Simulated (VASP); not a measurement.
Level of theory: HSE06 screened hybrid, VASP's PBE PAW potentials (set 64) (plane waves; VASP).

VASP input:

KPOINTS:
```
Automatic mesh
0
Gamma
1 1 1
```

**INCAR**
```
SYSTEM=LiZn36O36
PREC=Normal; ENCUT=400; LREAL=Auto
LASPH=T; ISYM=0; NELECT=650.0
EDIFF=1E-5; NELM=50; NELMIN=4
ALGO=Normal; LMAXMIX=4
ISMEAR=0; SIGMA=0.05
GGA=PE; LHFCALC=T; AEXX=0.25
HFSCREEN=0.2; PRECFOCK=Fast
ISIF=0
LWAVE=F; LCHARG=F
```

**POSCAR**
```
LiZn36O36
9.8646430
  0.4999999184  -0.8660254002   0.0000000000
  0.4999999184   0.8660254002   0.0000000000
  0.0000000000   0.0000000000   1.0730013665
Zn O Li
36 36 1
direct
  0.2219364761   0.1106961220   0.2514630925
  0.1105038009   0.2217560051   0.0036387248
  0.2157132343   0.0976772761   0.7590871349
  0.0979503644   0.2156189585   0.4900024778
  0.2218514596   0.4445012273   0.2514029321
  0.1100164946   0.5565724567   0.0039006726
  0.2156312577   0.4507505524   0.7591526116
  0.1106684995   0.5553889509   0.4994230706
  0.2230976242   0.7782031854   0.2508352290
  0.1099597021   0.8865261270   0.0039229710
  0.2223339193   0.7775532971   0.7513407684
  0.1108118809   0.8886879578   0.4994321296
  0.5572853921   0.1093543896   0.2458977427
  0.4447954535   0.2215656909   0.0037909586
  0.5536702081   0.1127077428   0.7485485537
  0.4509580845   0.2152189243   0.4899945609
  0.5554505946   0.4443432610   0.2515468513
  0.4447427368   0.5560988354   0.0037623752
  0.5684811111   0.4505213834   0.7593791539
  0.4505935858   0.5685230033   0.4900702118
  0.5571513472   0.7809768665   0.2460137459
  0.4446185207   0.8888125275   0.9969641973
  0.5534949511   0.7733827321   0.7484987166
  0.4431707724   0.8881015389   0.5013197422
  0.8856334361   0.1094221305   0.2459480757
  0.7778382283   0.2219924342   0.9969079084
  0.8930151076   0.1128488356   0.7484350234
  0.7782783906   0.2230860979   0.5013545628
  0.8882826353   0.4434708573   0.2509044108
  0.7798392982   0.5564933534   0.0041089898
  0.8887528600   0.4440845405   0.7514029742
  0.7770590592   0.5551861295   0.4996008394
  0.8882762587   0.7781770939   0.2508812836
  0.7776505767   0.8889756694   0.9969506512
  0.8886735742   0.7775092051   0.7515387398
  0.7782341419   0.8881212250   0.5014465460
  0.2236536804   0.1140148836   0.4428107111
  0.1106023907   0.2218950656   0.1927550070
  0.2219113194   0.1102254642   0.9442436037
  0.1215873211   0.2272682454   0.6852429310
  0.2234054322   0.4428683868   0.4426571791
  0.1109127190   0.5554978176   0.1925113377
  0.2218926476   0.4447072784   0.9443143493
  0.1096268610   0.5566623239   0.6889422223
  0.2225392454   0.7779055467   0.4402402401
  0.1109773065   0.8888349710   0.1925624659
  0.2213188217   0.7772009010   0.9399547200
  0.1095272028   0.8857630352   0.6889513183
  0.5589661356   0.1074011981   0.4359204369
  0.4445824935   0.2218001156   0.1929023423
  0.5545857182   0.1120268286   0.9372046095
  0.4393617497   0.2269246672   0.6852849489
  0.5518116948   0.4424529461   0.4428986147
  0.4445251021   0.5559780127   0.1928608271
  0.5561382602   0.4445356257   0.9443759905
  0.4390937172   0.5448363181   0.6852704117
  0.5589969114   0.7845402476   0.4360414064
  0.4434301741   0.8882937096   0.1861653861
  0.5544143739   0.7753682312   0.9371548814
  0.4448004812   0.8887346042   0.6902839936
  0.8819442052   0.1073578268   0.4360033451
  0.7783142894   0.2231344319   0.1861444986
  0.8911785252   0.1121420855   0.9370822251
  0.7776816745   0.2216260277   0.6902986748
  0.8881572162   0.4437556944   0.4403125966
  0.7773815816   0.5553771991   0.1927246397
  0.8893020955   0.4453235228   0.9400004270
  0.7804147760   0.5566941024   0.6890783640
  0.8883683677   0.7776635167   0.4402671814
  0.7781346195   0.8884044170   0.1861413075
  0.8892159824   0.7771297257   0.9401301369
  0.7775372372   0.8887875257   0.6903707490
  0.3334936316   0.3329719157   0.6237692895
```

POTCAR, in this order: Zn O Li (PBE.64 set). Program: vasp_gam. Read from the step before: WAVECAR.

### Question
What will the output report for the largest plane-wave count and the FFT grid (NGX, NGY, NGZ)?

### Answer

| Property | Result |
|---|---|
| largest plane-wave count | 8073 |
| FFT grid (NGX, NGY, NGZ) | 48 × 48 × 54 |

The cell is a supercell with a defect, built from ZnO (wurtzite): Li_i, charge -1. The cell's shape comes from a PBE relaxation. The run is not spin-polarised, so no state with unpaired spins was tried.
